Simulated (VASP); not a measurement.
# Ga8SbP7 (a cell with a defect) in VASP: notebook, part 2 of 2

VASP 6.6.1. Earlier steps stand in the parts before.

### 3 Single point, PBE

INCAR

```
PREC = Accurate
ENCUT = 520
EDIFF = 1E-7
ISMEAR = -1
SIGMA = 0.05
LREAL = Auto
LASPH = True
NELM = 100
ALGO = Fast
ISIF = 2
LWAVE = False
LCHARG = True
GGA = PE
LELF = True
LVHAR = True
NBANDS = 86
```

KPOINTS

```
Automatic mesh
0
Gamma
  5 5 1
```

POSCAR

```
Ga8SbP7
1.0
    1.8115140000      3.1469010000     -0.0265060000
   -1.8204630000      3.1520680000     -0.0212910000
   -0.0311360000     -2.2801930000     23.3685570000
Ga P Sb
8 7 1
Direct
    0.0352202061      0.2740517290      0.3445485480
    0.1671472387     -0.1231152300      0.0035098940
    0.1887194135      0.2258757532      0.7502058136
    0.4823402522      0.5391193859      0.5240951036
    0.5853007896      0.5899168958      0.8756003592
    0.7722319884      0.6508157298      0.1304310873
    0.8829334728      0.8821950434      0.6325446988
    0.4376475022      0.4029316111      0.2442666914
    0.0811229380     -0.0383189884      0.0996800699
    0.2333833248      0.2746151701      0.8452082381
    0.7753999291      0.5399521405      0.9642835829
    0.5196181011      0.5368640393      0.6124532794
    0.7587619669      0.7461903709      0.2260394548
    0.3643920778      0.5874723287      0.3389553086
    0.8473930279      0.8766919018      0.7240867139
    0.1378734803      0.1997099836      0.4565809305
```

Potentials or basis: VASP PAW PBE potentials, release 64 (Ga_d, P, Sb).

The run is started by

```console
cat potpaw_PBE.64/Ga_d/POTCAR potpaw_PBE.64/P/POTCAR potpaw_PBE.64/Sb/POTCAR > POTCAR
mpirun -np 1 vasp_std > vasp.out
```

Run time: 13 min. Hardware: 1 thread of Intel Xeon Platinum 8488C (Sapphire Rapids), shared host; peak memory 0.46 GiB.

The run converged. Its results:

```yaml
Free_energy: -61.3146 eV
Pressure: 33.3 GPa
Largest_force: 3.993 eV/Å
Band_gap_on_the_k_mesh: none (metal or under the smearing width)
```

Forces on the atoms (eV/Å):
```
Ga   0.656 -1.581  0.895
Ga  -1.438 -1.178 -0.224
Ga   0.327 -0.136  0.767
Ga  -0.070  0.558 -3.953
Ga  -1.148  0.974 -1.046
Ga  -0.095 -1.208  0.022
Ga  -0.799 -1.344  0.371
Ga  -0.802  0.836  0.384
P   -0.069  1.263 -0.908
P    0.997 -1.059 -0.296
P    1.383  1.194  2.582
P    0.876  1.275  0.567
P    0.668 -0.833 -1.446
P   -0.307  1.580  0.292
P   -0.283  0.270  0.453
Sb   0.103 -0.610  1.540
```

Stress tensor (GPa, compression positive):
```
32.92  2.15 -0.14
 2.15 33.74  0.08
-0.14  0.08 33.21
```

Levels at points of the mesh, in eV from the Fermi level:
```tsv
k point	band 68	band 69	band 70	band 71	band 72	band 73	band 74	band 75	band 76	band 77
(0.00, 0.00, 0.00)	-0.76	-0.50	-0.44	0.31	0.58	1.08	1.23	1.41	1.57	1.79
```

Caveat: the k mesh is coarse (spacing up to 0.40 Å⁻¹), so the values aren't converged; the pressure on the cell as given is tens of GPa.

### 4 Single point, PBE

INCAR

```
SYSTEM = Ga8SbP7
PREC = Accurate ; ENCUT = 520
EDIFF = 1E-6 ; ISMEAR = -1
SIGMA = 0.05 ; LREAL = Auto
LASPH = .TRUE. ; NELM = 100
ALGO = Fast ; ISIF = 2
LWAVE = .FALSE. ; LCHARG = .FALSE.
GGA = PE ; NBANDS = 86
```

KPOINTS

```
regular mesh
0
G
  5 5 1
  0 0 0
```

POSCAR

```
Ga8SbP7
1.0
    1.8115140000      3.1469010000     -0.0265060000
   -1.8204630000      3.1520680000     -0.0212910000
   -0.0311360000     -2.2801930000     23.3685570000
Ga P Sb
8 7 1
Direct
    0.0087663002      0.3206297027      0.3419760102
    0.1903000233     -0.1607726874      0.0027905053
    0.1703112404      0.2209988302      0.7557811788
    0.4742535229      0.5541306730      0.5141479022
    0.5757805366      0.5866825013      0.8795836515
    0.7817792644      0.6172197907      0.1249129789
    0.8701594073      0.8799439397      0.6424577406
    0.4397251061      0.4164662104      0.2408099625
    0.1149697760     -0.0474041666      0.0946136343
    0.2394945178      0.2138390605      0.8492604780
    0.8797152923      0.4871247935      0.9756842542
    0.5544742391      0.5305218712      0.6126159281
    0.7673016288      0.7184113575      0.2172516597
    0.3564877469      0.6639694757      0.3401105014
    0.8277113317      0.8912539424      0.7338399202
    0.1203224184      0.2201533894      0.4549282419
```

Potentials or basis: VASP PAW PBE potentials, release 64 (Ga_d, P, Sb).

The run is started by

```console
cat potpaw_PBE.64/Ga_d/POTCAR potpaw_PBE.64/P/POTCAR potpaw_PBE.64/Sb/POTCAR > POTCAR
mpirun -np 1 vasp_std > vasp.out
```

OUTCAR:

```text
SYSTEM = Ga8SbP7
   PREC = Accurate
   ENCUT = 520
   EDIFF = 1E-6
   ISMEAR = -1
   LREAL = Auto
   LASPH = .TRUE.
   NELM = 100
   ISIF = 2
   GGA = PE

 ion  position               nearest neighbor table
   1  0.009  0.321  0.342-  14 2.05  14 2.07  14 2.18  16 2.68
   2  0.190  0.839  0.003-  11 2.12  11 2.17   9 2.17  11 2.29
   3  0.170  0.221  0.756-  15 2.13  15 2.16  10 2.19  15 2.20
   4  0.474  0.554  0.514-  12 2.31  16 2.45  16 2.52  16 2.57
   5  0.576  0.587  0.880-  10 2.13  10 2.24  10 2.27  11 2.39
   6  0.782  0.617  0.125-  13 2.17   9 2.18   9 2.18   9 2.29
[... 1361 lines left out ...]
  Total       55.7588597     59.1070880     50.3129829     -0.3896450      2.4435753      0.9748018
  in kB      334.4517571    354.5350377    301.7864003     -2.3371616     14.6570081      5.8470380
  external PRESSURE =     330.2577317 kB  Pullay stress =       0.0000000 kB

 VOLUME and BASIS-vectors are now :
 -----------------------------------------------------------------------------
  energy-cutoff  :      520.00
  volume of cell :      267.11
      direct lattice vectors                 reciprocal lattice vectors
     1.811514000  3.146901000 -0.026506000     0.275581563  0.159268370  0.015907834
    -1.820463000  3.152068000 -0.021291000    -0.275085003  0.158479882  0.015097195
    -0.031136000 -2.280193000 23.368557000     0.000061952  0.000325042  0.042824342

 POSITION                                       TOTAL-FORCE (eV/Angst)
 -----------------------------------------------------------------------------------
     -0.57846      0.25846      7.98443         0.214259      2.052801      0.662520
     -1.18314      3.23779      0.04230         1.030148      1.376929     -0.219916
     -0.11733     -0.49077     17.65230        -0.424776      0.786161      0.592227
     -0.16567      2.06673     11.99053        -0.190563      0.495759      0.815796
     -0.05239      1.65557     20.52685         1.614917     -0.785166      1.393955
      0.28869      4.12088      2.88517        -0.004534      1.189943     -0.698454
[... 8 lines left out ...]
     -0.14593      3.74072     17.10786         0.529228     -0.643349     -0.184070
     -0.19698      0.03526     10.62314         0.361793     -0.652426      0.360622
 -----------------------------------------------------------------------------------
    total drift:                               -0.001455      0.007884      0.000075

  FREE ENERGIE OF THE ION-ELECTRON SYSTEM (eV)
  ---------------------------------------------------
  free  energy   TOTEN  =       -61.4371905839 eV

  energy  without entropy=      -61.4038205615  energy(sigma->0) =      -61.42050557
```

OSZICAR:

```text
N       E                     dE             d eps       ncg     rms          rms(c)
DAV:   1     0.170475179929E+04    0.17048E+04   -0.59757E+04  2486   0.268E+03
DAV:   2     0.328426225066E+03   -0.13763E+04   -0.13185E+04  2244   0.778E+02
[... 11 lines left out ...]
RMM:  14    -0.614373200551E+02   -0.20492E-03   -0.85529E-04  3372   0.105E-01    0.429E-02
RMM:  15    -0.614371852358E+02    0.13482E-03   -0.21985E-04  3565   0.505E-02    0.246E-02
RMM:  16    -0.614371935285E+02   -0.82928E-05   -0.60835E-05  3293   0.239E-02    0.156E-02
RMM:  17    -0.614371941986E+02   -0.67009E-06   -0.30652E-05  2780   0.157E-02    0.702E-03
RMM:  18    -0.614371903015E+02    0.38971E-05   -0.82384E-06  2203   0.930E-03    0.228E-03
RMM:  19    -0.614371905839E+02   -0.28242E-06   -0.45431E-06  1879   0.596E-03
   1 F= -.61437191E+02 E0= -.61420506E+02  d E =-.333700E-01
```

It took 11 min on 1 thread of Intel Xeon Platinum 8488C (Sapphire Rapids), shared host; peak memory 0.46 GiB.

What came out:

- Free energy: -61.4372 eV
- Pressure: 33.0 GPa
- Largest force: 3.224 eV/Å
- Band gap on the k mesh: none (metal or under the smearing width)

Forces in eV/Å, atoms in the order of the input:
```
Ga   0.214  2.053  0.663
Ga   1.030  1.377 -0.220
Ga  -0.425  0.786  0.592
Ga  -0.191  0.496  0.816
Ga   1.615 -0.785  1.394
Ga  -0.005  1.190 -0.698
Ga   0.870  1.307 -0.941
Ga   0.552 -1.052  1.366
P   -0.205 -1.263  0.766
P   -1.095  1.259  0.602
P   -1.759 -1.781 -2.031
P   -0.902 -1.316 -1.821
P   -0.874  1.231  0.045
P    0.283 -2.207 -0.709
P    0.529 -0.643 -0.184
Sb   0.362 -0.652  0.361
```

Stress tensor (GPa, compression positive):
```
33.45 -0.23  0.58
-0.23 35.45  1.47
 0.58  1.47 30.18
```

Caveat: the k mesh is coarse (spacing up to 0.40 Å⁻¹), so the values aren't converged; the pressure on the cell as given is tens of GPa. The run has no spin-orbit coupling, so splittings on Sb are missing.
